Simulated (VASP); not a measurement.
A convergence study with VASP on Ni (fcc): one setting is varied, all else stays as given below, so the limit is that of these other settings.

```xyz
1
Lattice="0.0000 1.7600 1.7600 1.7600 0.0000 1.7600 1.7600 1.7600 0.0000" Properties=species:S:1:pos:R:3 pbc="T T T"
Ni     0.0000     0.0000     0.0000
```
Starting moments (μB, in the order of the record's atoms Ni): 0.8.

Method: LDA (Ceperley-Alder, Perdew-Zunger), VASP's LDA PAW potentials (set 64) (plane waves; VASP). The tightest run used: 550 eV cut-off, 28×28×28 Γ-centred mesh, tetrahedra with Blöchl corrections, potentials Ni.

Question: The settings run are 3×3×3 mesh; 4×4×4 mesh; 5×5×5 mesh; 6×6×6 mesh; 7×7×7 mesh; 8×8×8 mesh; 10×10×10 mesh; 11×11×11 mesh; 12×12×12 mesh; 13×13×13 mesh; 14×14×14 mesh; 15×15×15 mesh; 16×16×16 mesh; 17×17×17 mesh; 18×18×18 mesh; 19×19×19 mesh; 20×20×20 mesh; 21×21×21 mesh; 23×23×23 mesh; 24×24×24 mesh; 25×25×25 mesh; 26×26×26 mesh; 27×27×27 mesh; 28×28×28 mesh. From which on does the energy per atom stay within 0.01 eV/atom of the tightest run?

Answer: From 7×7×7 mesh on: it is off by 0.0018 there and by no more than 0.01 in any finer run, while 6×6×6 mesh is off by 0.0236.
```csv
setting,E (eV/atom),pressure (GPa),moment (μB),irreducible k-points,difference judged (eV/atom)
3×3×3 mesh,-6.5592,-15.28,0.369,4,0.0319
4×4×4 mesh,-6.6001,-19.21,0.357,8,0.0728
5×5×5 mesh,-6.4696,-15.95,0.513,10,0.0577
6×6×6 mesh,-6.5508,-18.17,0.458,16,0.0236
7×7×7 mesh,-6.5291,-17.87,0.506,20,0.0018
8×8×8 mesh,-6.5187,-17.32,0.532,29,0.0085
10×10×10 mesh,-6.5278,-17.45,0.559,47,0.0005
11×11×11 mesh,-6.5246,-17.57,0.556,56,0.0026
12×12×12 mesh,-6.5290,-17.51,0.570,72,0.0017
13×13×13 mesh,-6.5272,-17.48,0.570,84,0.0001
14×14×14 mesh,-6.5264,-17.47,0.575,104,0.0009
15×15×15 mesh,-6.5286,-17.50,0.577,120,0.0013
16×16×16 mesh,-6.5267,-17.46,0.580,145,0.0006
17×17×17 mesh,-6.5275,-17.46,0.584,165,0.0002
18×18×18 mesh,-6.5280,-17.46,0.583,195,0.0007
19×19×19 mesh,-6.5265,-17.43,0.588,220,0.0008
20×20×20 mesh,-6.5278,-17.45,0.586,256,0.0005
21×21×21 mesh,-6.5274,-17.44,0.588,286,0.0001
23×23×23 mesh,-6.5275,-17.45,0.589,364,0.0003
24×24×24 mesh,-6.5272,-17.42,0.593,413,0.0001
25×25×25 mesh,-6.5273,-17.42,0.591,455,0.0000
26×26×26 mesh,-6.5274,-17.43,0.592,511,0.0001
27×27×27 mesh,-6.5273,-17.43,0.593,560,0.0001
28×28×28 mesh,-6.5273,-17.41,0.593,624,0.0000
```

The compound is Ni in the fcc structure. The cell was not relaxed at this level.
